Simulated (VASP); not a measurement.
These are RPBE GGA, VASP's PBE PAW potentials (set 64) (plane waves; VASP 6.6.1) values and carry that method's errors.

A VASP calculation is set up with these files.

**KPOINTS**
```
Automatic
0
gamma
  7 7 7
```

**POSCAR**
```
PbSe
3.2088150
  0.0000000000   1.0000001332   1.0000001332
  1.0000001332   0.0000000000   1.0000001332
  1.0000001332   1.0000001332   0.0000000000
Pb Se
1 1
Cartesian
  0.0000000000   0.0000000000   0.0000000000
  1.0000001332   1.0000001332   1.0000001332
```

INCAR:
```
SYSTEM=PbSe
PREC=Accurate; ENCUT=520; LREAL=.False.
LASPH=.True.
EDIFF=1E-7; NELM=100; ALGO=Normal
LMAXMIX=4
ISMEAR=0; SIGMA=0.05
GGA=RP
ISIF=2
LWAVE=.False.; LCHARG=.False.
```

POTCAR, in this order: Pb_d Se (PBE.64 set). Program: vasp_std.

The resulting files:

File OSZICAR:
```
       N       E                     dE             d eps       ncg     rms          rms(c)
DAV:   1     0.156858456713E+03    0.15686E+03   -0.95643E+03   568   0.140E+03
DAV:   2     0.592017924196E+01   -0.15094E+03   -0.14813E+03   590   0.340E+02
DAV:   3    -0.756462734240E+01   -0.13485E+02   -0.13420E+02   752   0.106E+02
DAV:   4    -0.788843072092E+01   -0.32380E+00   -0.32367E+00   598   0.206E+01
DAV:   5    -0.789838864506E+01   -0.99579E-02   -0.99578E-02   734   0.357E+00    0.285E+00
DAV:   6    -0.749189956892E+01    0.40649E+00   -0.11541E+00   744   0.711E+00    0.150E+00
DAV:   7    -0.749295975664E+01   -0.10602E-02   -0.16658E-01   640   0.213E+00    0.898E-01
DAV:   8    -0.750195081402E+01   -0.89911E-02   -0.25215E-02   584   0.186E+00    0.244E-01
DAV:   9    -0.750113564430E+01    0.81517E-03   -0.41914E-03   790   0.632E-01    0.995E-02
DAV:  10    -0.750145313590E+01   -0.31749E-03   -0.64900E-04   578   0.184E-01    0.320E-02
DAV:  11    -0.750150325660E+01   -0.50121E-04   -0.18025E-04   608   0.133E-01    0.655E-03
DAV:  12    -0.750150608930E+01   -0.28327E-05   -0.94079E-06   704   0.220E-02    0.241E-03
DAV:  13    -0.750150766748E+01   -0.15782E-05   -0.41873E-06   584   0.117E-02    0.217E-03
DAV:  14    -0.750150785625E+01   -0.18877E-06   -0.25552E-07   646   0.459E-03    0.332E-04
DAV:  15    -0.750150789069E+01   -0.34442E-07   -0.23626E-08   406   0.138E-03
   1 F= -.75015079E+01 E0= -.75015079E+01  d E =-.508001E-12
```

### OUTCAR
```
------------------------ aborting loop because EDIFF is reached ----------------------------------------
  FORCE on cell =-STRESS in cart. coord.  units (eV):
  Direction    XX          YY          ZZ          XY          YZ          ZX
  --------------------------------------------------------------------------------------
  Total       -0.8740572     -0.8740572     -0.8740572      0.0000000      0.0000000      0.0000000
  in kB      -21.1926966    -21.1926966    -21.1926966      0.0000000      0.0000000      0.0000000
  external PRESSURE =     -21.1926966 kB  Pullay stress =       0.0000000 kB
  volume of cell :       66.08
      direct lattice vectors                 reciprocal lattice vectors
     0.000000000  3.208815427  3.208815427    -0.155820742  0.155820742  0.155820742
     3.208815427  0.000000000  3.208815427     0.155820742 -0.155820742  0.155820742
     3.208815427  3.208815427  0.000000000     0.155820742  0.155820742 -0.155820742
  FREE ENERGIE OF THE ION-ELECTRON SYSTEM (eV)
  ---------------------------------------------------
  free  energy   TOTEN  =        -7.5015078907 eV

  energy  without entropy=       -7.5015078907  energy(sigma->0) =       -7.50150789
```
(Selected blocks of OUTCAR.)

**OUTCAR**
```
 val. band max:        3.3745355156   @ k =   0.4286   0.0000   0.0000

 cond. band min:       4.4684026206   @ k =   0.4286   0.0000   0.0000


 Fermi energy:         3.6035655688

 k-point     1 :       0.0000    0.0000    0.0000
  band No.  band energies     occupation
      1     -13.1884      2.00000
      2     -13.1884      2.00000
      3     -13.1884      2.00000
      4     -13.1749      2.00000
      5     -13.1749      2.00000
      6      -8.9079      2.00000
      7      -2.9040      2.00000
      8       2.2827      2.00000
      9       2.2827      2.00000
     10       2.2827      2.00000
     11       8.0030      0.00000
     12       8.0030      0.00000
     13       8.0030      0.00000
     14      10.4191      0.00000

 k-point     2 :       0.1429    0.0000    0.0000
  band No.  band energies     occupation
      1     -13.1878      2.00000
      2     -13.1865      2.00000
      3     -13.1865      2.00000
      4     -13.1757      2.00000
      5     -13.1757      2.00000
      6      -8.7916      2.00000
      7      -3.2081      2.00000
      8       2.3255      2.00000
      9       2.3255      2.00000
     10       2.4782      2.00000
     11       6.9418      0.00000
     12       7.3666      0.00000
     13       7.3666      0.00000
     14      10.2430      0.00000

 k-point     3 :       0.2857    0.0000    0.0000
  band No.  band energies     occupation
      1     -13.1869      2.00000
      2     -13.1869      2.00000
      3     -13.1865      2.00000
      4     -13.1727      2.00000
      5     -13.1727      2.00000
      6      -8.4922      2.00000
      7      -3.8797      2.00000
      8       2.4465      2.00000
      9       2.4465      2.00000
     10       2.9045      2.00000
     11       5.4941      0.00000
     12       6.3362      0.00000
     13       6.3362      0.00000
     14      10.5717      0.00000

 k-point     4 :       0.4286    0.0000    0.0000
  band No.  band energies     occupation
...
```

Unless said otherwise, spin-orbit coupling is left out, though it shifts the bands of the heavy elements here.

The compound is PbSe in the rock salt structure. This cell is one point of a volume scan, at 1.06 of the reference volume. The band edges in OUTCAR are those of the mesh points only: PbSe has its gap at L (0.5 0 0), which a Γ-centred 7×7×7 mesh misses, so the gap read from them is too wide for this method.
